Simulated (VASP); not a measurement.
# Band edges against the vacuum: Ge(110), part 2 of 3

Aim: ionisation energy and electron affinity of Ge(110), from a slab and a bulk run lined up through core potentials.

VASP 6.6.1; r2SCAN; plane waves and PAW (Ge).

So far, gap on the k-mesh (eV): step 3 (band edges of the bulk) 0.389.

## 4. Relaxing the slab

System of this step: Ge(110). The cell holds 18 atoms: 18 Ge. Its edges and angles: a = 4.014 Å, b = 5.676 Å, c = 32.055 Å, α = 90.0°, β = 90.0°, γ = 90.0°. It derives from Ge. 9 layers, cut at this functional's lattice. Vacuum lies along c.

All atoms relax at the fixed cell.

INCAR

```
SYSTEM = Ge
PREC = Normal
ENCUT = 320
EDIFF = 1E-05
NELM = 120
ISMEAR = 0
SIGMA = 0.03
LREAL = Auto
ALGO = Normal
METAGGA = R2SCAN
LASPH = .TRUE.
NBANDS = 54
LORBIT = 11
LWAVE = .FALSE.
LCHARG = .FALSE.
KPAR = 2
NCORE = 2
IBRION = 2
NSW = 60
ISIF = 2
EDIFFG = -0.03
POTIM = 0.4
MAXMIX = 40
IDIPOL = 3
LDIPOL = .TRUE.
DIPOL = 0.5 0.5 0.5
```

POSCAR

```
Ge
1.0
    4.0138339858      0.0000000000      0.0000000000
    0.0000000000      5.6764184598      0.0000000000
    0.0000000000      0.0000000000     32.0553359431
Ge
18
Direct
    0.7500000000      0.3750000000      0.7504315700
    0.2500000000      0.6250000000      0.7504315700
    0.2500000000      0.8750000000      0.6878236700
    0.7500000000      0.1250000000      0.6878236700
    0.7500000000      0.3750000000      0.6252157800
    0.2500000000      0.6250000000      0.6252157800
    0.2500000000      0.8750000000      0.5626078900
    0.7500000000      0.1250000000      0.5626078900
    0.7500000000      0.3750000000      0.5000000000
    0.2500000000      0.6250000000      0.5000000000
    0.2500000000      0.8750000000      0.4373921100
    0.7500000000      0.1250000000      0.4373921100
    0.7500000000      0.3750000000      0.3747842200
    0.2500000000      0.6250000000      0.3747842200
    0.2500000000      0.8750000000      0.3121763300
    0.7500000000      0.1250000000      0.3121763300
    0.7500000000      0.3750000000      0.2495684300
    0.2500000000      0.6250000000      0.2495684300
```

KPOINTS

```
Automatic mesh
0
Gamma
6 4 1
0 0 0
```

The projector-augmented-wave data sets are Ge (PBE family, release 64).

Launch:

```bash
mpirun -np 4 vasp_std
```

What it wrote:

```text
[banner, memory and clock lines left out]
running    4 mpi-ranks, on    1 nodes
 distrk:  each k-point on    2 cores,    2 groups
 distr:  one band on    2 cores,    1 groups

 POSCAR found type information on POSCAR Ge
 POSCAR found :  1 types and      18 ions
 [... a notice as in an earlier step ...]

 LDA part: xc-table for (None), standard interpolation
 POSCAR, INCAR and KPOINTS ok, starting setup
 FFT: planning ... GRIDC
 FFT: planning ... GRID_SOFT
 FFT: planning ... GRID
 WAVECAR not read
 entering main loop
       N       E                     dE             d eps       ncg     rms          rms(c)
DAV:   1     0.115688409889E+03    0.11569E+03   -0.18969E+04  1304   0.702E+02
DAV:   2    -0.221059660563E+03   -0.33675E+03   -0.32457E+03  1714   0.150E+02
DAV:   3    -0.252061573778E+03   -0.31002E+02   -0.30410E+02  1584   0.481E+01
DAV:   4    -0.252984665125E+03   -0.92309E+00   -0.91749E+00  1776   0.882E+00
DAV:   5    -0.253005973624E+03   -0.21308E-01   -0.21284E-01  1652   0.127E+00    0.886E+00
DAV:   6    -0.245003345281E+03    0.80026E+01   -0.17480E+00  1468   0.488E+00    0.591E+00
DAV:   7    -0.245193343672E+03   -0.19000E+00   -0.17040E+00  1642   0.604E+00    0.107E+00
DAV:   8    -0.245015203494E+03    0.17814E+00   -0.89923E-01  1698   0.408E+00    0.467E-01
DAV:   9    -0.245021985387E+03   -0.67819E-02   -0.10347E-01  1652   0.112E+00    0.327E-01
DAV:  10    -0.245024728221E+03   -0.27428E-02   -0.73009E-03  1546   0.276E-01    0.180E-01
DAV:  11    -0.245026382722E+03   -0.16545E-02   -0.13562E-03  1586   0.165E-01    0.856E-02
DAV:  12    -0.245028095104E+03   -0.17124E-02   -0.14302E-03  1486   0.138E-01    0.279E-02
DAV:  13    -0.245029247748E+03   -0.11526E-02   -0.49307E-04  1530   0.689E-02    0.196E-02
DAV:  14    -0.245029972317E+03   -0.72457E-03   -0.20557E-04  1546   0.397E-02    0.112E-02
DAV:  15    -0.245030362235E+03   -0.38992E-03   -0.11599E-04  1508   0.310E-02    0.973E-03
DAV:  16    -0.245030612912E+03   -0.25068E-03   -0.67343E-05  1330   0.247E-02    0.403E-03
DAV:  17    -0.245030653828E+03   -0.40916E-04   -0.46725E-06  1104   0.871E-03    0.224E-03
DAV:  18    -0.245030737349E+03   -0.83520E-04   -0.29470E-05  1168   0.126E-02    0.235E-03
DAV:  19    -0.245030789470E+03   -0.52121E-04   -0.59451E-06  1074   0.917E-03    0.132E-03
DAV:  20    -0.245030814813E+03   -0.25343E-04   -0.25874E-06   962   0.734E-03    0.545E-04
DAV:  21    -0.245030833606E+03   -0.18794E-04   -0.20224E-06  1034   0.526E-03    0.444E-04
DAV:  22    -0.245030836553E+03   -0.29461E-05   -0.39090E-07   878   0.274E-03
   1 F= -.24503084E+03 E0= -.24502776E+03  d E =-.245031E+03
 curvature:   0.00 expect dE= 0.000E+00 dE for cont linesearch  0.000E+00
 trial: gam= 0.00000 g(F)=  0.192E-01 g(S)=  0.000E+00 ort = 0.000E+00 (trialstep = 0.100E+01)
 search vector abs. value=  0.192E-01
 bond charge predicted
       N       E                     dE             d eps       ncg     rms          rms(c)
DAV:   1    -0.245044915835E+03   -0.14082E-01   -0.17904E-01  1394   0.124E+00    0.159E-01
DAV:   2    -0.245046781150E+03   -0.18653E-02   -0.13312E-02  1562   0.325E-01    0.897E-02
DAV:   3    -0.245046852995E+03   -0.71845E-04   -0.56729E-04  1560   0.797E-02    0.362E-02
DAV:   4    -0.245046959978E+03   -0.10698E-03   -0.12935E-04  1536   0.397E-02    0.128E-02
DAV:   5    -0.245046974309E+03   -0.14331E-04   -0.14739E-05  1062   0.149E-02    0.485E-03
DAV:   6    -0.245046996629E+03   -0.22320E-04   -0.69389E-06   990   0.102E-02    0.237E-03
DAV:   7    -0.245046997677E+03   -0.10483E-05   -0.12732E-06   894   0.499E-03
   2 F= -.24504700E+03 E0= -.24504418E+03  d E =-.161611E-01
[... from here on, the cycles between the ionic steps are left out ...]
   3 F= -.24505778E+03 E0= -.24505473E+03  d E =-.269431E-01
   4 F= -.24505899E+03 E0= -.24505566E+03  d E =-.281567E-01
   5 F= -.24506294E+03 E0= -.24505977E+03  d E =-.394352E-02
   6 F= -.24506394E+03 E0= -.24506087E+03  d E =-.494912E-02
   7 F= -.24506407E+03 E0= -.24506103E+03  d E =-.507699E-02
   8 F= -.24506498E+03 E0= -.24506198E+03  d E =-.913729E-03
   9 F= -.24506520E+03 E0= -.24506222E+03  d E =-.112942E-02
 curvature:  -1.73 expect dE=-0.702E-03 dE for cont linesearch -0.564E-05
 trial: gam= 0.55716 g(F)=  0.405E-03 g(S)=  0.000E+00 ort = 0.568E-04 (trialstep = 0.184E+01)
 search vector abs. value=  0.776E-03
 bond charge predicted
       N       E                     dE             d eps       ncg     rms          rms(c)
DAV:   1    -0.245065655419E+03   -0.45827E-03   -0.22669E-02  1308   0.470E-01    0.476E-02
DAV:   2    -0.245065841015E+03   -0.18560E-03   -0.16358E-03  1524   0.114E-01    0.181E-02
DAV:   3    -0.245065903079E+03   -0.62064E-04   -0.75560E-05  1396   0.314E-02    0.978E-03
DAV:   4    -0.245065904334E+03   -0.12546E-05   -0.89438E-06   978   0.138E-02
  10 F= -.24506590E+03 E0= -.24506294E+03  d E =-.704661E-03
 trial-energy change:   -0.000705  1 .order   -0.000673   -0.000804   -0.000541
 step:   5.6189(harm=  5.6189)  dis= 0.01007  next Energy=  -245.066427 (dE=-0.123E-02)
 reached required accuracy - stopping structural energy minimisation
```

Wall time 13 min (4 MPI ranks of AMD EPYC 7R43, shared host); peak memory 0.89 GiB.

From OUTCAR (step 4):

```text
  LATTYP: Found a simple orthorhombic cell.
 ALAT       =     4.0138339858
 B/A-ratio  =     1.4142135624
 C/A-ratio  =     7.9862136941

 Subroutine GETGRP returns: Found  8 space group operations
 (whereof  4 operations were pure point group operations)

The static configuration has the point symmetry C_2h.
 The point group associated with its full space group is D_2h.

 Found     12 irreducible k-points:

   k-points           NKPTS =     12   k-points in BZ     NKDIM =     12   number of bands    NBANDS=     54

   dimension x,y,z NGX =    18 NGY =   28 NGZ =  140
   dimension x,y,z NGXF=    36 NGYF=   56 NGZF=  280

   ENCUT  =  320.0 eV  23.52 Ry    4.85 a.u.   5.85  8.28 46.76*2*pi/ulx,y,z

   NELECT =      72.0000    total number of electrons

 dipolmoment           0.000000      0.000000     -0.000000 electrons x Angstroem

 E-fermi :  -0.3327

 k-point     1 :       0.0000    0.0000    0.0000
  band No.  band energies     occupation
    ...
     30      -1.2032      2.00000
     31      -1.1735      2.00000
     32      -0.7326      2.00000
     33      -0.7180      2.00000
     34      -0.4006      1.99864
     35      -0.2757      0.00722
     36      -0.1285      0.00000
     37       0.0670      0.00000
     38       0.6007      0.00000
     39       0.8502      0.00000
    ...

 k-point     2 :       0.1667    0.0000    0.0000
  band No.  band energies     occupation
    ...
     32      -1.8305      2.00000
     33      -1.4854      2.00000
     34      -1.3271      2.00000
     35      -0.4870      2.00000
     36      -0.4361      2.00000
     37       0.0898      0.00000
     38       0.6590      0.00000
     39       1.6590      0.00000
     40       1.7118      0.00000
     41       1.7793      0.00000
    ...

  Total        1.3652105     -0.5281479      1.3043182      0.0000000      0.0000000      0.0000000
  in kB        2.9948567     -1.1585959      2.8612776      0.0000000      0.0000000      0.0000000
  external PRESSURE =       1.5658462 kB  Pullay stress =       0.0000000 kB

  energy-cutoff  :      320.00
  volume of cell :      730.36
      direct lattice vectors                 reciprocal lattice vectors
     4.013833986  0.000000000  0.000000000     0.249138356  0.000000000  0.000000000
     0.000000000  5.676418460  0.000000000     0.000000000  0.176167421  0.000000000
     0.000000000  0.000000000 32.055335943     0.000000000  0.000000000  0.031196054

 POSITION                                       TOTAL-FORCE (eV/Angst)
 -----------------------------------------------------------------------------------
      3.01038      2.16951     24.05095         0.000000     -0.006066      0.017703
      1.00346      3.50690     24.05095         0.000000      0.006066      0.017703
      1.00346      4.95926     22.08196         0.000000      0.007406      0.017234
      3.01038      0.71716     22.08196        -0.000000     -0.007406      0.017234
      3.01038      2.12342     20.04895         0.000000      0.014096      0.009591
      1.00346      3.55300     20.04895         0.000000     -0.014096      0.009591
      1.00346      4.96502     18.02983         0.000000     -0.000887      0.019471
      3.01038      0.71140     18.02983         0.000000      0.000887      0.019471
      3.01038      2.13126     16.02767         0.000000     -0.002975      0.000000
      1.00346      3.54515     16.02767         0.000000      0.002975      0.000000
      1.00346      4.96502     14.02550        -0.000000     -0.000887     -0.019471
      3.01038      0.71140     14.02550        -0.000000      0.000887     -0.019471
      3.01038      2.12342     12.00639         0.000000      0.014096     -0.009591
      1.00346      3.55300     12.00639        -0.000000     -0.014096     -0.009591
      1.00346      4.95926      9.97338         0.000000      0.007406     -0.017234
      3.01038      0.71716      9.97338        -0.000000     -0.007406     -0.017234
      3.01038      2.16951      8.00439        -0.000000     -0.006066     -0.017703
      1.00346      3.50690      8.00439         0.000000      0.006066     -0.017703
 -----------------------------------------------------------------------------------
    total drift:                                0.000000      0.000000     -0.000000

  FREE ENERGIE OF THE ION-ELECTRON SYSTEM (eV)
  ---------------------------------------------------
  free  energy   TOTEN  =      -245.0659043337 eV

  energy  without entropy=     -245.0599835337  energy(sigma->0) =     -245.06294393

 vacuum level on the upper side and lower side of the slab         4.636         4.636

 total charge
# of ion       s       p       d       tot
------------------------------------------
    1        1.177   1.170   0.051   2.397
    2        1.177   1.170   0.051   2.397
    3        1.151   1.229   0.066   2.446
    4        1.151   1.229   0.066   2.446
    5        1.140   1.254   0.063   2.456
    6        1.140   1.254   0.063   2.456
    7        1.132   1.273   0.063   2.468
    8        1.132   1.273   0.063   2.468
    9        1.129   1.278   0.065   2.472
   10        1.129   1.278   0.065   2.472
   11        1.132   1.273   0.063   2.468
   12        1.132   1.273   0.063   2.468
   13        1.140   1.254   0.063   2.456
   14        1.140   1.254   0.063   2.456
   15        1.151   1.229   0.066   2.446
   16        1.151   1.229   0.066   2.446
   17        1.177   1.170   0.051   2.397
   18        1.177   1.170   0.051   2.397
--------------------------------------------------
tot         20.656  22.262   1.099  44.016

[... 1 part as in an earlier step ...]

[... 7 further parts left out ...]
```

CONTCAR:

```
Ge
   1.00000000000000
     4.0138339857999998    0.0000000000000000    0.0000000000000000
     0.0000000000000000    5.6764184597999998    0.0000000000000000
     0.0000000000000000    0.0000000000000000   32.0553359430999976
  Ge
    18
Direct
     0.7500000000000000    0.3821978201906681    0.7502946322537374
     0.2500000000000000    0.6178021798093318    0.7502946322537374
     0.2500000000000000    0.8736602195983315    0.6888698718994570
     0.7500000000000000    0.1263397804016682    0.6888698718994570
     0.7500000000000000    0.3740768837326785    0.6254481491695018
     0.2500000000000000    0.6259231162673217    0.6254481491695018
     0.2500000000000000    0.8746741493542953    0.5624596504410545
     0.7500000000000000    0.1253258506457047    0.5624596504410545
     0.7500000000000000    0.3754594207255317    0.5000000000000000
     0.2500000000000000    0.6245405792744679    0.5000000000000000
     0.2500000000000000    0.8746741493542953    0.4375403495589456
     0.7500000000000000    0.1253258506457047    0.4375403495589456
     0.7500000000000000    0.3740768837326785    0.3745518508304984
     0.2500000000000000    0.6259231162673217    0.3745518508304984
     0.2500000000000000    0.8736602195983315    0.3111301281005431
     0.7500000000000000    0.1263397804016682    0.3111301281005431
     0.7500000000000000    0.3821978201906681    0.2497053677462627
     0.2500000000000000    0.6178021798093318    0.2497053677462627
```

The run keeps the 8 symmetry operations of its start, so it cannot find a distortion of lower symmetry.

The steps of the relaxation:

| step | energy less that of the first step (eV) | largest force (eV/Å) |
| --- | --- | --- |
| 1 | 0.0000 | 0.3126 |
| 2 | -0.0162 | 0.2086 |
| 3 | -0.0269 | 0.1254 |
| 4 | -0.0282 | 0.1388 |
| 5 | -0.0321 | 0.0686 |
| 6 | -0.0331 | 0.0577 |
| 7 | -0.0332 | 0.0644 |
| 8 | -0.0341 | 0.0315 |
| 9 | -0.0344 | 0.0312 |
| 10 | -0.0351 | 0.0195 |

The atoms that moved most (Å):

| atom | dx | dy | dz | length |
| --- | --- | --- | --- | --- |
| Ge2 | 0.000 | -0.041 | -0.004 | 0.041 |
| Ge1 | 0.000 | 0.041 | -0.004 | 0.041 |
| Ge18 | 0.000 | -0.041 | 0.004 | 0.041 |
| Ge17 | 0.000 | 0.041 | 0.004 | 0.041 |
| Ge3 | 0.000 | -0.008 | 0.034 | 0.034 |
| Ge4 | 0.000 | 0.008 | 0.034 | 0.034 |
| Ge15 | 0.000 | -0.008 | -0.034 | 0.034 |
| Ge16 | 0.000 | 0.008 | -0.034 | 0.034 |

Final coordinates:

```
Ge
1.0
     4.01383    0.00000    0.00000
     0.00000    5.67642    0.00000
     0.00000    0.00000   32.05534
Ge
18
Direct
  0.75000 0.38220 0.75029
  0.25000 0.61780 0.75029
  0.25000 0.87366 0.68887
  0.75000 0.12634 0.68887
  0.75000 0.37408 0.62545
  0.25000 0.62592 0.62545
  0.25000 0.87467 0.56246
  0.75000 0.12533 0.56246
  0.75000 0.37546 0.50000
  0.25000 0.62454 0.50000
  0.25000 0.87467 0.43754
  0.75000 0.12533 0.43754
  0.75000 0.37408 0.37455
  0.25000 0.62592 0.37455
  0.25000 0.87366 0.31113
  0.75000 0.12634 0.31113
  0.75000 0.38220 0.24971
  0.25000 0.61780 0.24971
```

Numbers from this step:

| Property | Result |
| --- | --- |
| electronic cycles | 62 |
| electrons | 72 |
| free energy (TOTEN) | -245.0659 eV |
| energy at zero smearing | -245.0629 eV |
| Fermi energy | -0.3327 eV |
| metallic | yes |
| dipole moment | 0, 0, 0 e·Å |

The run ended after 10 ionic steps, 0.035 eV below its first step, once the forces on the free atoms met EDIFFG = -0.03.

(Part 2 of 3 ends here.)

[Lines on the potential files, build, host, timing and source positions are cut from VASP's logs without a mark.]

[Logs are printed without paths, hosts, clocks, repeated set-up lines and the standing remarks that a program may print on its own settings, such as how far it seeks lower states.]

[Hosts, paths, dates, database ids (printed as entryN), source tags and the programs' standing remarks are cut or masked in the printed files.]

[Runs that stopped without an error message from VASP are left out.]

[In band tables of VASP the shares of atoms and orbitals are scaled to a sum of 1 inside the atoms' spheres.]
